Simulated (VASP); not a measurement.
A 63-atom supercell of BN (zinc blende) holds B vacancy in charge state +2. It is relaxed twice, with the total moment held at 1 and at 3 μB. Computed with PBE GGA, VASP's PBE PAW potentials (set 64) (plane waves; VASP 6.6.1). Numerical set-up: PREC = Normal, LREAL = Auto, ISYM = 0, NELECT = 251.0, EDIFF = 1E-5, 400 eV cut-off, 1×1×1 Γ-centred mesh, Gaussian smearing of 0.050 eV, potentials B N.

The cell is charged, with a uniform compensating background. The supercell is sampled at Γ alone, which is coarse: total energies, pressure and levels can be off, energies of defects by several tenths of an eV.

Which spin state lies lower, and by how much?

The state with 1 μB lies lower, by 0.60 eV.

The cell is a supercell with a defect, built from BN (zinc blende).
